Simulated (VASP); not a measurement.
VASP runs on RuS2 (space group Pa-3) share one base input (revPBE GGA, plane waves, VASP's PBE PAW potentials (set 64)) and change the settings named in each case.

File POSCAR:
```
RuS2
1.0
  5.6874790000   0.0000000000   0.0000000000
  0.0000000000   5.6874790000   0.0000000000
  0.0000000000   0.0000000000   5.6874790000
Ru S
4 8
Cart
  0.0000000000   2.8437395000   2.8437395000
  2.8437395000   2.8437395000   0.0000000000
  2.8437395000   0.0000000000   2.8437395000
  0.0000000000   0.0000000000   0.0000000000
  2.2078793478   0.6358601522   5.0516188478
  3.4795996522   5.0516188478   0.6358601522
  0.6358601522   5.0516188478   2.2078793478
  5.0516188478   0.6358601522   3.4795996522
  5.0516188478   2.2078793478   0.6358601522
  0.6358601522   3.4795996522   5.0516188478
  3.4795996522   3.4795996522   3.4795996522
  2.2078793478   2.2078793478   2.2078793478
```

**KPOINTS**
```
K-points
0
Gamma
4 4 4
0.5 0.5 0.5
```

### INCAR
```
# general
SYSTEM  = RuS2
PREC    = Accurate
ENCUT   = 300
LREAL   = .FALSE.
LASPH   = .TRUE.

# electronic loop
EDIFF   = 1E-6
NELM    = 100
ALGO    = Normal
LMAXMIX = 4

# smearing
ISMEAR  = 0
SIGMA   = 0.01

# functional
GGA     = RE

# ions
ISIF    = 2

# output
LWAVE   = .FALSE.
LCHARG  = .FALSE.
```

POTCAR, in this order: Ru_pv S (PBE.64 set). Program: vasp_std.

```csv
change,E(σ→0) (eV/atom),pressure (GPa),largest force (eV/Å),gap on the mesh (eV),−TS (eV)
base run,-5.9681,-2.12,0.164,1.27,0.0000
"EDIFF = 1E-09, ENCUT = 420, KPOINTS 6×6×6 Γ-centred mesh shifted by (0.5, 0.5, 0.5)",-5.9724,-1.72,0.142,1.01,0.0000
"EDIFF = 1E-04, ENCUT = 240, GGA removed, KPOINTS 6×6×6 Γ-centred mesh shifted by (0.5, 0.5, 0.5), POTCAR Ru_pv S (LDA.64 set)",-7.3602,-18.46,0.325,0.95,0.0000
"ENCUT = 150, ISMEAR = 1, SIGMA = 0.272, KPOINTS 8×8×8 Γ-centred mesh shifted by (0.5, 0.5, 0.5)",-4.6709,-217.38,0.378,1.11,0.0645
"ENCUT = 150, GGA removed, ISMEAR = -1, SIGMA = 0.272, KPOINTS 2×2×2 Γ-centred mesh shifted by (0.5, 0.5, 0.5), POTCAR Ru_pv S (LDA.64 set)",-6.1635,-225.44,0.548,-,-0.3625
```
 Energies of different potentials or functionals have different zeros.  At 150 eV the basis is far too small: the pressures of -217.38 and -225.44 GPa are mostly Pulay error, not a property of RuS2, and the energies and forces there are unconverged too. At 240 and 300 eV the pressure can still carry a Pulay error. The shifted meshes miss Γ, so the gaps are those between the sampled k-points only; they change with the mesh and can lie above the true gap of the same functional.

Left out are runs that ran out of time, are held back, or changed the cell or the kind of run, fixed moments of cells without a moment, rows past the twelfth, gaps on odd meshes, pressures of charged cells and columns that move by less than the noise.

The structure comes from a computed database's RuS2 entry; how it stands against other phases isn't given here. The cell was not relaxed at this level, forces remain on its atoms, its lattice was scaled by up to 2.5 %.
